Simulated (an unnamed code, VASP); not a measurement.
# Cross-check of Sc2CS2 (Sc2CS2 MXene monolayer) between VASP and the unnamed code

Wanted: the spread between two codes on one cell, functional and k mesh. Of the first pair: The structure shown is the start of the unnamed-code relaxation below; VASP solves that cell, so the two are compared at the walk's first step.

Main program and level: unnamed code; plane waves, with VASP 6.6.1 beside it; PBE with D3(BJ).

### 1. The structure

The cell holds 5 atoms: 2 S, 2 Sc and 1 C. Its edges and angles: a = 3.226 Å, b = 3.226 Å, c = 43.216 Å, α = 90.0°, β = 90.0°, γ = 120.0°. Vacuum lies along c.

Structure file:

```cif
data_structure
_symmetry_space_group_name_H-M 'P 1'
_symmetry_Int_Tables_number 1
_cell_length_a 3.2261
_cell_length_b 3.2261
_cell_length_c 43.2164
_cell_angle_alpha 90.000
_cell_angle_beta 90.000
_cell_angle_gamma 120.000
_cell_volume 389.52
loop_
_atom_site_label
_atom_site_type_symbol
_atom_site_fract_x
_atom_site_fract_y
_atom_site_fract_z
_atom_site_occupancy
S1 S 0.33333 0.66667 0.42924 1
S2 S 0.66667 0.33333 0.57076 1
Sc3 Sc 0.66667 0.33333 0.47055 1
Sc4 Sc 0.33333 0.66667 0.52945 1
C5 C 0.00000 0.00000 0.50000 1
```

### 2. The unnamed code: relaxation, PBE with D3(BJ)

The unnamed code runs on its default PAW (the set named soft_2) files.

The two programs are compared at the cell with which this relaxation starts, whose forces are those of its first step.

input.yaml reads:

```yaml
crystal:
  lattice:
    - [3.22608, 0.0, 0.0]
    - [-1.61304, 2.7938672346, 0.0]
    - [0.0, 0.0, 43.2163980777]
  atoms:
    - { symbol: S, position: [0.3333333333, 0.6666666667, 0.4292352168] }
    - { symbol: Sc, position: [0.6666666667, 0.3333333333, 0.470545319] }
    - { symbol: C, position: [0.0, 0.0, 0.5] }
    - { symbol: Sc, position: [0.3333333333, 0.6666666667, 0.529454681] }
    - { symbol: S, position: [0.6666666667, 0.3333333333, 0.5707647832] }
  periodic: [true, true, false]
kpoints:
  mp_grid: { grid: [12, 12, 1] }
hamiltonian:
  xc: pbe
  dispersion: d3bj
scf:
  occupations: { method: fermi_dirac, width: 0.05 }
  convergence: { dr2_threshold: 1.0e-09 }
relax:
  f_tol: 0.004
  max_steps: 90
  cell: {}
output:
  write_potential: true
  write_density: true
  volumetric_format: npy
```

The run is started by

```console
dft run input.yaml --threads 2 --pin off --max-ram 3072MiB --backend cpu --events-out ev --progress --plain --runs-dir out
```

Numbers of over 12 decimals in the logs are rounded to 6 here.

What it wrote:

```text
Warning: relax.cell: scf.convergence.dr2_threshold = 1e-9 eV is looser than the 1.92501461973e-10 eV advised for a relaxation that steers and ends on the stress (1e-10 eV for each atom of the cell: 5, times the square of relax.cell.stress_2d_tol = 0.05 N/m over 16.1 Å (the atoms' height at the walk's start and 5 Å past either face), 3.102e-2 GPa, over a crystal's default 0.05). What an SCF threshold leaves in a stress goes as its square root, and in the free energy as the threshold itself, and one threshold admits the most on a small cell: [figures from the program's tests cut] Set scf.convergence.dr2_threshold to 1.92501461973e-10 eV or tighter. [rest of the remark cut]
Engine: dft, x86_64-unknown-linux-gnu
Pseudopotentials: kind: paw
Pseudopotential: S, paw, valence charge 6, recommended cutoff 420 eV (normal), S.paw
Pseudopotential: Sc, paw, valence charge 11, recommended cutoff 420 eV (normal), Sc.paw
Pseudopotential: C, paw, valence charge 4, recommended cutoff 420 eV (normal), C.paw
Functional definition: PBE
  parameter kappa = 0.804
  parameter beta = 0.066725
  exchange = pbe_x(kappa = kappa, mu = beta*pi^2/3)
  correlation = pbe_c(beta = beta)
Crystal: 5 atoms, lattice volume = 389.520 Å³
Basis set: ecut = 420 eV, 7741 PW (Γ), exchange–correlation on 48×48×600 points (8 copies of the dense FFT grid, shifted against one another)
Bands: 24, of which v1, the nominal top of the filled ones, is band 19 counted from 1 (18 counted from 0)
Symmetry: 12 space group operations
Space group: P-3m1 (ITA 164), of the structure as read, at distance tolerance 7.3e-5 Å
k-points: 19 of 144
Non-local potential: S, projectors of the file, l = 0: 2, l = 1: 2, l = 2: 2
Non-local potential: Sc, projectors of the file, l = 0: 3, l = 1: 2, l = 2: 3, l = 3: 1
Non-local potential: C, projectors of the file, l = 0: 2, l = 1: 2, l = 2: 1
PAW form: soft (Blöchl's): semilocal exchange-correlation on the pseudo side does not see the compensation charge
PAW one-centre angular grid: S, 110 points (default); XC on 64 Gauss nodes
PAW one-centre angular grid: Sc, 590 points (default); XC on 64 Gauss nodes
PAW one-centre angular grid: C, 110 points (default); XC on 64 Gauss nodes
Initial density: superposition of atomic densities (neutral atoms: chi_scale 0, normalization atom), corrected by the library's trained network
Initial wavefunctions: pseudopotential atomic-orbital guess
Functional: x = pbe(κ = 0.804, μ = 0.219515), c = pbe(β = 0.066725)
SCF iter   1: F=—  HF=-6331.613049 eV  |F-HF|=—  |Δ(HF+E_count)|=         —  Δρ=2.24e-3  dr2=1.62e-1  ethr=1.77e-3  ⟨swp⟩=10.3  Hψ=3181  notcnv=0
preconditioner: auto → LDOS  [metal: Δε(μ)=0.033 eV  Ē_g=7.135 eV  σ=0.050 eV  W_gap=0.16  n_scr=24 (ndim 8)  ℏωp=8.8 eV  f_vac=0.768  D(μ)=3.15/eV (n_scr^D=16)  β→1.0]
SCF iter   2: F=—  HF=-6331.603334 eV  |F-HF|=—  |Δ(HF+E_count)|=   9.71e-3  Δρ=7.73e-4  dr2=1.18e-2  ethr=4.26e-4  ⟨swp⟩=3.2  Hψ=811  notcnv=0  defer=2
SCF iter   3: F=—  HF=-6331.603316 eV  |F-HF|=—  |Δ(HF+E_count)|=   1.81e-5  Δρ=1.66e-4  dr2=3.79e-4  ethr=3.09e-5  ⟨swp⟩=3.2  Hψ=824  notcnv=0  defer=2
SCF iter   4: F=—  HF=-6331.603389 eV  |F-HF|=—  |Δ(HF+E_count)|=   7.30e-5  Δρ=4.50e-5  dr2=1.01e-5  ethr=9.97e-7  ⟨swp⟩=3.1  Hψ=974  notcnv=0  defer=2
SCF iter   5: F=—  HF=-6331.603377 eV  |F-HF|=—  |Δ(HF+E_count)|=   1.28e-5  Δρ=3.70e-5  dr2=8.01e-6  ethr=2.65e-8  ⟨swp⟩=3.3  Hψ=1044  notcnv=0  defer=2
SCF iter   6: F=—  HF=-6331.603376 eV  |F-HF|=—  |Δ(HF+E_count)|=   5.70e-7  Δρ=6.03e-6  dr2=1.16e-7  ethr=2.11e-8  ⟨swp⟩=2.3  Hψ=822  notcnv=0  defer=2
SCF iter   7: F=—  HF=-6331.603238 eV  |F-HF|=—  |Δ(HF+E_count)|=   1.38e-4  Δρ=2.21e-6  dr2=1.82e-8  ethr=3.05e-10  ⟨swp⟩=4.1  Hψ=1282  notcnv=0  defer=2
SCF iter   8: F=—  HF=-6331.603238 eV  |F-HF|=—  |Δ(HF+E_count)|=   2.33e-8  Δρ=4.45e-7  dr2=1.64e-9  ethr=4.79e-11  ⟨swp⟩=2.6  Hψ=863  notcnv=0  defer=2
SCF iter   9: F=-6331.603238 eV  HF=-6331.603238 eV  |F-HF|=3.04e-9  |Δ(HF+E_count)|=   8.63e-9  Δρ=1.50e-7  dr2=5.05e-11  ethr=2.63e-12  ⟨swp⟩=11.7  Hψ=3528  notcnv=0
SCF 1 converged in 9 iterations: F = -6331.603238 eV  dr2 = 5.05e-11
  greatest PAW one-centre occupation: 0.998 electrons in one spin orbital (limit 2), on the Sc atom at site 3 (counted from 0), in its partial waves of l = 0
[...]
relax step  12: F+E_penalty+E_count = -6331.78326183 eV  Δ(F+E_penalty+E_count) = -4.426e-5 eV  max|allowed force component| = 8.956e-3 eV/Å  Δτ_max = 0.0055 Å  P = +0.006 N/m  Ω = 449.529 Å³  energy of the carried Pulay correction = -1.261e-4 eV  fix = [c, alpha, beta]  reactions: c +0.000 N/m  (7 SCF iters, accepted)
[...]
relax step  13: F+E_penalty+E_count = -6331.78326352 eV  Δ(F+E_penalty+E_count) = -1.692e-6 eV  max|allowed force component| = 1.174e-3 eV/Å  Δτ_max = 0.0011 Å  P = +0.001 N/m  Ω = 449.597 Å³  energy of the carried Pulay correction = -1.320e-4 eV  fix = [c, alpha, beta]  reactions: c +0.000 N/m  (6 SCF iters, accepted)
[...]
relax step  14: F+E_penalty+E_count = -6331.78340893 eV  Δ(F+E_penalty+E_count) = -1.454e-4 eV  max|allowed force component| = 1.183e-3 eV/Å  Δτ_max = 0.0000 Å  P = +0.001 N/m  Ω = 449.597 Å³  fix = [c, alpha, beta]  reactions: c +0.000 N/m  stress off target by 1.25e-3 N/m on what of the cell is left free  SCF on the basis re-selected at this cell (its energy is not comparable with the rows above)  (3 SCF iters)
basis re-selected at this cell: Δ(F+E_penalty+E_count) = -1.454e-4 eV, ΔP = +0.000 N/m vs the last step (what re-selecting the basis moved, of the pressure what is left beyond the Pulay correction that the steps carried, after the strain that the cell walked since its last selection, with what the two solves' SCF thresholds leave and, on support functions, any second-order correction that the steps lacked; it is no m [...]
WARN: The input density's exchange-correlation potential varies sharply where the density is thin. Do not read a vacuum level from v_tot or v_xc, or from such a field of the output density. On a cell that repeats whose density bears no net charge and no dipole along the vacuum's axis use v_es (v_loc + v_h of the components); under efield.dipole_correction with no amplitude use v_es + v_field, which holds any external [...]
SCF converged after 3 iterations
Free energy (F): -6331.783409 eV
Harris-Foulkes:  -6331.783409 eV  (|F-HF|=2.32e-8)
Internal energy: -6331.754272 eV  (E = F + TS)
E sigma→0 (E₀):  -6331.768840 eV
Entropy (-TS):   -0.029137 eV (-5.827 meV/atom)
Fermi energy:    -6.842042 eV
--- Per-component energies (eV) ---
  E_band       = -851.064417
  E_kinetic    = 824.113811
  E_local      = -109578.926342  (includes V_loc(G=0)·N_el)
  E_nonlocal   = 245.932609
  E_hartree    = 54199.027310
  E_xc         = -452.363005
  E_vxc        = -494.550548  (∫ρ·V_xc dr)
  E_paw        = -3208.756408  (= ΣΔE_a)
  E_vpaw       = -245.691575  (= ΣTr[D̂ρ^β])
  E_aug_tail   = 0.000026  (compensation charges beyond the density's cutoff)
  E_ewald      = 51640.564779
  E_disp       = -1.347052  (pairwise vdW)
  E_smearing   = -0.029137  (= −TS)
  E_closure    = -0.000000  (closes the sum)
  Σ components = -6331.783409   (vs F -6331.783409, Δ=0.00e0)
--- Forces (eV/Å), atoms counted from 1 ---
  atom   1  S      0.00000000     0.00000000     0.00010637
  atom   2  Sc     0.00000000     0.00000000    -0.00118251
  atom   3  C      0.00000000     0.00000000     0.00000000
  atom   4  Sc     0.00000000    -0.00000000     0.00118251
  atom   5  S      0.00000000    -0.00000000    -0.00010637
  max |Σ_I F_I| component: 1.88e-17 eV/Å
--- 2D stress c σ (N/m, compression-positive) ---
        0.001253       0.000000      -0.000000
       -0.000000       0.001253      -0.000000
       -0.000000      -0.000000       0.000000
  P = ½ c Tr σ = 0.0013 N/m
--- Band table (eV; the first three rows and the last of 19) ---
  k-point 0: bands = [... 15 lower, -7.0131, -7.0131, -6.1793, -5.4773, -5.4773, -3.7224, -3.7224, -3.3916, ... 1 higher]
  k-point 1: bands = [... 15 lower, -7.4196, -7.0392, -6.0341, -5.9853, -5.6953, -3.7595, -3.5149, -3.2548, ... 1 higher]
  k-point 2: bands = [... 15 lower, -7.6056, -7.1195, -6.9447, -6.0989, -6.0825, -4.0640, -3.1740, -2.9068, ... 1 higher]
  k-point 18: bands = [... 15 lower, -8.2647, -8.2647, -7.6070, -7.6070, -7.4070, -2.8234, -2.8234, -2.7843, ... 1 higher]
  the weakly bound empty levels are not read free of the cell's end (no_gap_told)
--- Relaxed structure (12 steps of the walk, 11 accepted, 2 SCFs on fresh bases) ---
  F+E_penalty+E_count = -6331.78340893 eV   max|allowed force component| = 1.183e-3 eV/Å   (the final SCF, on the basis selected at the relaxed cell)
  cell:  # Å, volume = 449.5971 Å³
    - [3.465949, 0.0, 0]
    - [-1.732974, 3.001600, 0]
    - [0, 0, 43.2163980777]
  atoms:
    - { symbol: S, position: [0.333333, 0.666667, 0.435227] }
    - { symbol: Sc, position: [0.666667, 0.333333, 0.469145] }
    - { symbol: C, position: [0, 0, 0.5] }
    - { symbol: Sc, position: [0.333333, 0.666667, 0.530855] }
    - { symbol: S, position: [0.666667, 0.333333, 0.564773] }
```

Elapsed: 37 s, on 2 threads of AMD EPYC 9R45 (Zen 5), shared host; peak memory 0.8 GiB.

In the SCF lines HF is the Harris–Foulkes energy and dr2 the Hartree energy of the density residual, in eV; the loop may stop once dr2 is under the threshold and the program's other checks hold. Hψ counts applications of the Hamiltonian.

### 3. VASP: single point, PBE with D3(BJ), start cell, pair 1

The same cell, functional, mesh and smearing now go to VASP, with its own data sets.

Lines of VASP's logs that name or quote its potential files are left out.

INCAR reads:

```
SYSTEM = Sc2CS2
PREC = Accurate
ENCUT = 520
EDIFF = 1E-06
NELM = 120
ISMEAR = -1
SIGMA = 0.05
LREAL = .FALSE.
ALGO = Normal
GGA = PE
IVDW = 12
NBANDS = 25
LASPH = .TRUE.
LORBIT = 11
LWAVE = .FALSE.
LCHARG = .FALSE.
ISIF = 2
LDIPOL = .TRUE.
IDIPOL = 3
DIPOL = 0.5 0.5 0.5
LVHAR = .TRUE.
GGA_COMPAT = .FALSE.
NELMDL = -8
KPAR = 2
```

POSCAR reads:

```
Sc2CS2
1.0
    3.2260800000      0.0000000000      0.0000000000
   -1.6130400000      2.7938670000      0.0000000000
    0.0000000000      0.0000000000     43.2163980000
S Sc C
2 2 1
Direct
    0.3333333333      0.6666666667      0.4292352176
    0.6666666667      0.3333333333      0.5707647824
    0.6666666667      0.3333333333      0.4705453240
    0.3333333333      0.6666666667      0.5294546760
    0.0000000000      0.0000000000      0.5000000000
```

KPOINTS reads:

```
Automatic mesh
0
Gamma
12 12 1
0 0 0
```

PAW data sets: S, Sc_sv and C (PBE family, release 64).

The run is started by

```console
mpirun -np 2 vasp_std
```

What it wrote:

```text
[banner, memory and clock lines left out]
running    2 mpi-ranks, on    1 nodes
 distrk:  each k-point on    1 cores,    2 groups
 distr:  one band on    1 cores,    1 groups

 POSCAR found type information on POSCAR S ScC
 POSCAR found :  3 types and       5 ions
 LDA part: xc-table for (Slater+PW92), standard interpolation
 POSCAR, INCAR and KPOINTS ok, starting setup
 FFT: planning ... GRIDC
 FFT: planning ... GRID_SOFT
 FFT: planning ... GRID
 WAVECAR not read
 entering main loop
       N       E                     dE             d eps       ncg     rms          rms(c)
DAV:   1     0.527581571222E+03    0.52758E+03   -0.15859E+04  1174   0.115E+03
DAV:   2     0.268726162170E+02   -0.50071E+03   -0.48946E+03  1342   0.442E+02
DAV:   3    -0.371774510463E+02   -0.64050E+02   -0.61916E+02  1656   0.160E+02
DAV:   4    -0.406455347846E+02   -0.34681E+01   -0.34091E+01  1460   0.320E+01
DAV:   5    -0.407773277354E+02   -0.13179E+00   -0.12915E+00  1572   0.654E+00
DAV:   6    -0.407794723843E+02   -0.21446E-02   -0.21431E-02  1548   0.100E+00
DAV:   7    -0.407795325106E+02   -0.60126E-04   -0.60114E-04  1588   0.178E-01
DAV:   8    -0.407795345711E+02   -0.20605E-05   -0.20603E-05  1524   0.343E-02    0.201E+01
DAV:   9    -0.342275513231E+02    0.65520E+01   -0.43460E+01  1585   0.452E+01    0.870E+00
DAV:  10    -0.344579717357E+02   -0.23042E+00   -0.25860E+01  1524   0.258E+01    0.675E+00
DAV:  11    -0.332881120908E+02    0.11699E+01   -0.44892E+00  1628   0.159E+01    0.230E+00
DAV:  12    -0.333688383469E+02   -0.80726E-01   -0.11899E+00  1475   0.513E+00    0.158E+00
DAV:  13    -0.333091540916E+02    0.59684E-01   -0.47920E-01  1530   0.305E+00    0.487E-01
DAV:  14    -0.333125514321E+02   -0.33973E-02   -0.70632E-02  1515   0.124E+00    0.451E-01
[...]
DAV:  23    -0.333084822798E+02   -0.27954E-04   -0.89566E-06  1065   0.170E-02    0.470E-03
DAV:  24    -0.333085445801E+02   -0.62300E-04   -0.54910E-06  1089   0.909E-03    0.372E-03
DAV:  25    -0.333085504825E+02   -0.59024E-05   -0.10335E-06   881   0.658E-03    0.186E-03
DAV:  26    -0.333085582159E+02   -0.77334E-05   -0.68859E-07   761   0.425E-03    0.104E-03
DAV:  27    -0.333085630966E+02   -0.48807E-05   -0.31619E-07   846   0.427E-03    0.615E-04
DAV:  28    -0.333085645661E+02   -0.14695E-05   -0.54893E-08   694   0.232E-03    0.433E-04
DAV:  29    -0.333085669933E+02   -0.24272E-05   -0.54824E-08   766   0.186E-03    0.155E-04
DAV:  30    -0.333085672724E+02   -0.27913E-06   -0.26961E-08   678   0.156E-03
   1 F= -.34817726E+02 E0= -.34804546E+02  d E =-.263596E-01
```

Hardware: 2 MPI ranks of Intel Xeon Platinum 8488C (Sapphire Rapids), shared host.

(Part 1 of 2 ends here.)

[Lines on the potential files, build, host, timing and source positions are cut from VASP's logs without a mark.]

[Logs are printed without paths, hosts, clocks, repeated set-up lines and the standing remarks that a program may print on its own settings, such as how far it seeks lower states.]

[Hosts, paths, dates, database ids (printed as entryN), source tags and the programs' standing remarks are cut or masked in the printed files.]

[VASP runs that did not converge can be left out without a line of their own.]
